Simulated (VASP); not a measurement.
# CdPt3C (Pm-3m) in VASP: relaxation of cell and atoms with PBEsol

Aim: the relaxation of cell and atoms of CdPt3C with PBEsol.

Program: VASP 6.6.1. These are calculated values, not measurements. Logs are shortened: lines on timing, memory, paths and dates and some standing lists are left out, and cuts for length are marked.

### 1 The structure

It takes space group Pm-3m (No. 221, cubic). Conventional cell: a = 4.054 Å, b = 4.054 Å, c = 4.054 Å, α = 90.00°, β = 90.00°, γ = 90.00°. Cd (site symmetry m-3m) is surrounded by 12 Pt at 2.87 Å. Pt (site symmetry 4/mmm) has 2 C at 2.03 Å as nearest neighbours. Around C (site symmetry m-3m) lie 6 Pt at 2.03 Å.

The cell comes from a database or a generator and needn't be the stable form of this composition.

### 2 Relaxation of cell and atoms, PBEsol

INCAR

```
ALGO = Normal
EDIFF = 1E-7
EDIFFG = -0.05
ENCUT = 600
GGA = PS
IBRION = 2
ISIF = 3
ISMEAR = 0
LASPH = T
LCHARG = F
LREAL = F
LWAVE = F
NELM = 100
NSW = 100
PREC = Accurate
SIGMA = 0.1
```

KPOINTS

```
k-points
0
Gamma
  6 6 6
```

POSCAR

```
CdPt3C
1.0
    4.0542455568      0.0000000000      0.0000000000
    0.0000000000      4.0542455568      0.0000000000
    0.0000000000      0.0000000000      4.0542455568
Cd Pt C
1 3 1
Direct
    0.5000000000      0.5000000000      0.5000000000
    0.5000000000      0.0000000000      0.0000000000
    0.0000000000      0.5000000000      0.0000000000
    0.0000000000      0.0000000000      0.5000000000
    0.0000000000      0.0000000000      0.0000000000
```

Potentials or basis: VASP PAW PBE potentials, release 64 (Cd, Pt, C).

On the command line:

```console
$ cat potpaw_PBE.64/Cd/POTCAR potpaw_PBE.64/Pt/POTCAR potpaw_PBE.64/C/POTCAR > POTCAR
$ mpirun -np 1 vasp_std > vasp.out
```

OUTCAR:

```text
EDIFF = 1E-7
   EDIFFG = -0.05
   ENCUT = 600
   GGA = PS
   IBRION = 2
   ISIF = 3
   ISMEAR = 0
   LASPH = T
   LREAL = F
   NELM = 100
   NSW = 100
   PREC = Accurate

 ion  position               nearest neighbor table
   1  0.500  0.500  0.500-   2 2.87   3 2.87   4 2.87   2 2.87   3 2.87   2 2.87   4 2.87   2 2.87
                             3 2.87   4 2.87   3 2.87   4 2.87
   2  0.500  0.000  0.000-   5 2.03   5 2.03   4 2.87   1 2.87   1 2.87   4 2.87   1 2.87   3 2.87
                             1 2.87   3 2.87   4 2.87   3 2.87   4 2.87   3 2.87
   3  0.000  0.500  0.000-   5 2.03   5 2.03   4 2.87   1 2.87   1 2.87   4 2.87   2 2.87   4 2.87
                             2 2.87   4 2.87   1 2.87   2 2.87   1 2.87   2 2.87
   4  0.000  0.000  0.500-   5 2.03   5 2.03   3 2.87   1 2.87   2 2.87   3 2.87   2 2.87   1 2.87
                             3 2.87   3 2.87   1 2.87   2 2.87   2 2.87   1 2.87
   5  0.000  0.000  0.000-   2 2.03   3 2.03   4 2.03   4 2.03   3 2.03   2 2.03

  LATTYP: Found a simple cubic cell.
 ALAT       =     4.0542455568

  Lattice vectors:

 A1 = (   4.0542455568,   0.0000000000,   0.0000000000)
 A2 = (   0.0000000000,   4.0542455568,   0.0000000000)
 A3 = (   0.0000000000,   0.0000000000,   4.0542455568)

Analysis of symmetry for initial positions (statically):
=====================================================================
 Subroutine PRICEL returns:
 Original cell was already a primitive cell.

 Routine SETGRP: Setting up the symmetry group for a
 simple cubic supercell.

 Subroutine GETGRP returns: Found 48 space group operations
 (whereof 48 operations were pure point group operations)
 out of a pool of 48 trial point group operations.

The static configuration has the point symmetry O_h .

Analysis of symmetry for dynamics (positions and initial velocities):
=====================================================================
 Subroutine PRICEL returns:
 Original cell was already a primitive cell.

 Routine SETGRP: Setting up the symmetry group for a
 simple cubic supercell.

 Subroutine GETGRP returns: Found 48 space group operations
 (whereof 48 operations were pure point group operations)
 out of a pool of 48 trial point group operations.

The dynamic configuration has the point symmetry O_h .

 Subroutine INISYM returns: Found 48 space group operations
 (whereof 48 operations are pure point group operations),
 and found     1 'primitive' translations

----------------------------------------------------------------------------------------

                                     Primitive cell

  volume of cell :      66.6393

  direct lattice vectors                    reciprocal lattice vectors
     4.054245557  0.000000000  0.000000000     0.246655015  0.000000000  0.000000000
     0.000000000  4.054245557  0.000000000     0.000000000  0.246655015  0.000000000
[... 77 lines left out ...]
   PREC   = accura    normal or accurate (medium, high low for compatibility)
   ISTART =      0    job   : 0-new  1-cont  2-samecut
   ICHARG =      2    charge: 1-file 2-atom 10-const
   ISPIN  =      1    spin polarized calculation?
   LNONCOLLINEAR =      F non collinear calculations
   LSORBIT =      F    spin-orbit coupling
   LASPH  =      T    aspherical Exc in radial PAW
   ENCUT  =  600.0 eV  44.10 Ry    6.64 a.u.   8.10  8.10  8.10*2*pi/ulx,y,z
   NELM   =    100;   NELMIN=  2; NELMDL= -5     # of ELM steps
   EDIFF  = 0.1E-06   stopping-criterion for ELM
   LREAL  =      F    real-space projection
   EDIFFG = -.5E-01   stopping-criterion for IOM
   NSW    =    100    number of steps for IOM
   IBRION =      2    ionic relax: 0-MD 1-quasi-New 2-CG
   NFREE  =      1    steps in history (QN), initial steepest desc. (CG)
   ISIF   =      3    stress and relaxation
   ISYM   =      2    0-nonsym 1-usesym 2-fastsym
   POTIM  = 0.5000    time-step for ionic-motion
   TEBEG  =    0.0;   TEEND  =   0.0 temperature during run
   PSTRESS=    0.0 pullay stress
   NELECT =      46.0000    total number of electrons
   NUPDOWN=      -1.0000    fix difference up-down
   EMIN   =  10.00;   EMAX   =-10.00  energy-range for DOS
   EFERMI =   0.00;   METHOD = LEGACY
   ISMEAR =     0;   SIGMA  =   0.10  broadening in eV -4-tet -1-fermi 0-gaus
   EFERMI_NEDOS =   21; number of points for ismear=-14 and -15
   IALGO  =     38    algorithm
   IMIX   =      4    mixing-type and parameters
     AMIX     =   0.40;   BMIX     =  1.00
     AMIX_MAG =   1.60;   BMIX_MAG =  1.00
  volume/ion in A,a.u.               =      13.33        89.94
  Fermi-wavevector in a.u.,A,eV,Ry     =   1.446830  2.734112 28.481293  2.093316
  Thomas-Fermi vector in A             =   2.564854
   LORBIT       =      0    0 simple, 1 ext, 2 COOP (PROOUT), +10 PAW based schemes
   GGA     = PS    functional components
   LHFCALC =     F    Hartree Fock is set to
   AEXX    =    0.0000 exact exchange contribution
   IVDW    =     0    specifies the selected vdW correction
   LEPSILON=     F    determine dielectric tensor
   LRPA    =     F    only Hartree local field effects (RPA)
 conjugate gradient relaxation of ions
 non-spin polarized calculation
 Gauss-broadening in eV      SIGMA  =   0.10
  energy-cutoff  :      600.00
  volume of cell :       66.64
 maximum number of plane-waves:      2272
   NGX = 17   NGY = 17   NGZ = 17

--------------------------------------- Ionic step        1  -------------------------------------------

 number of electron      45.9999992 magnetization

 Free energy of the ion-electron system (eV)
  ---------------------------------------------------
  ext. energy  EPLUGINS =         0.00000000
  ---------------------------------------------------
  free energy    TOTEN  =       -30.34472456 eV

  energy without entropy =      -30.32818675  energy(sigma->0) =      -30.33645565

 E-fermi :  10.0291     XC(G=0): -13.4008

 val. band max:       10.0170347129   @ k =   0.3333   0.3333   0.0000
 cond. band min:      10.0654104696   @ k =   0.3333   0.3333   0.1667
 fundamental gap:      0.0483757567
 Fermi energy:        10.0291128835

 k-point     1 :       0.0000    0.0000    0.0000
  band No.  band energies     occupation
      1      -5.9882      2.00000
      2       0.4827      2.00000
      3       0.4827      2.00000
      4       0.6680      2.00000
      5       0.6680      2.00000
      6       0.6680      2.00000
[... 705 lines left out ...]
--------------------------------------- Ionic step        4  -------------------------------------------

 number of electron      46.0000017 magnetization

 Free energy of the ion-electron system (eV)
  ---------------------------------------------------
  ext. energy  EPLUGINS =         0.00000000
  ---------------------------------------------------
  free energy    TOTEN  =       -30.77588564 eV

  energy without entropy =      -30.75633779  energy(sigma->0) =      -30.76611172

 E-fermi :   8.5529     XC(G=0): -12.8895

 val. band max:        8.5238879791   @ k =   0.3333   0.3333   0.0000
 cond. band min:       8.5791056863   @ k =   0.3333   0.3333   0.1667
 fundamental gap:      0.0552177072
 Fermi energy:         8.5529363081

 k-point     1 :       0.0000    0.0000    0.0000
  band No.  band energies     occupation
      1      -6.3676      2.00000
      2      -0.4305      2.00000
      3      -0.4305      2.00000
      4      -0.2888      2.00000
      5      -0.2888      2.00000
      6      -0.2888      2.00000
[... 621 lines left out ...]
  FREE ENERGIE OF THE ION-ELECTRON SYSTEM (eV)
  ---------------------------------------------------
  free  energy   TOTEN  =       -30.7758856439 eV

  energy  without entropy=      -30.7563377907  energy(sigma->0) =      -30.76611172

 reached required accuracy - stopping structural energy minimisation
```

OSZICAR:

```text
N       E                     dE             d eps       ncg     rms          rms(c)
DAV:   1     0.358827289269E+03    0.35883E+03   -0.26830E+04  1080   0.192E+03
DAV:   2    -0.126893866795E+02   -0.37152E+03   -0.35760E+03  1137   0.417E+02
DAV:   3    -0.325121658019E+02   -0.19823E+02   -0.19212E+02  1302   0.922E+01
[... 44 lines left out ...]
DAV:   4    -0.307758846261E+02    0.51739E-04   -0.24434E-04  1166   0.109E-01    0.943E-02
DAV:   5    -0.307758839548E+02    0.67126E-06   -0.30445E-05  1162   0.417E-02    0.122E-02
DAV:   6    -0.307758852717E+02   -0.13169E-05   -0.59313E-06  1312   0.160E-02    0.388E-03
DAV:   7    -0.307758855912E+02   -0.31948E-06   -0.37727E-07  1012   0.446E-03    0.228E-03
DAV:   8    -0.307758856439E+02   -0.52744E-07   -0.66375E-08   570   0.158E-03
   4 F= -.30775886E+02 E0= -.30766112E+02  d E =-.431161E+00
```

It took 80 s on 1 thread of AMD EPYC 7R13 (Zen 3), shared host; peak memory 0.19 GiB.

Results:

```yaml
Free_energy: -30.7759 eV
Relaxed_volume: 14.56 Å³/atom
Relaxed_cell: a = 4.176 Å, b = 4.176 Å, c = 4.176 Å, α = 90.00°, β = 90.00°, γ = 90.00°
Space_group_after_relaxing_to_0.05_Å: Pm-3m (No. 221)
Energy_gained_by_relaxing: 86.2 meV/atom
Ionic_steps: 4
Pressure_after_relaxing: -0.2 GPa
Band_gap_on_the_k_mesh: none (metal or under the smearing width)
```

Step by step:
| step | energy change (eV) | largest force (eV/Å) | pressure (GPa) | volume (Å³) |
| --- | --- | --- | --- | --- |
| 1 | 0.0000 | 0.0000 | 24.70 | 66.64 |
| 2 | 1.1676 | 0.0000 | -26.57 | 88.48 |
| 3 | -0.4292 | 0.0000 | -1.39 | 73.21 |
| 4 | -0.4312 | 0.0000 | -0.20 | 72.82 |

Final structure:
```
Cd Pt C
1.0
     4.17586    0.00000    0.00000
     0.00000    4.17586    0.00000
     0.00000    0.00000    4.17586
Cd Pt C
1 3 1
Direct
  0.50000 0.50000 0.50000
  0.50000 0.00000 0.00000
  0.00000 0.50000 0.00000
  0.00000 0.00000 0.50000
  0.00000 0.00000 0.00000
```

Caveat: the PAW data sets were made with another functional, which shifts forces and pressure a little; the relaxation stopped at a loose force limit of 0.05 eV/Å, so its end isn't a converged minimum.
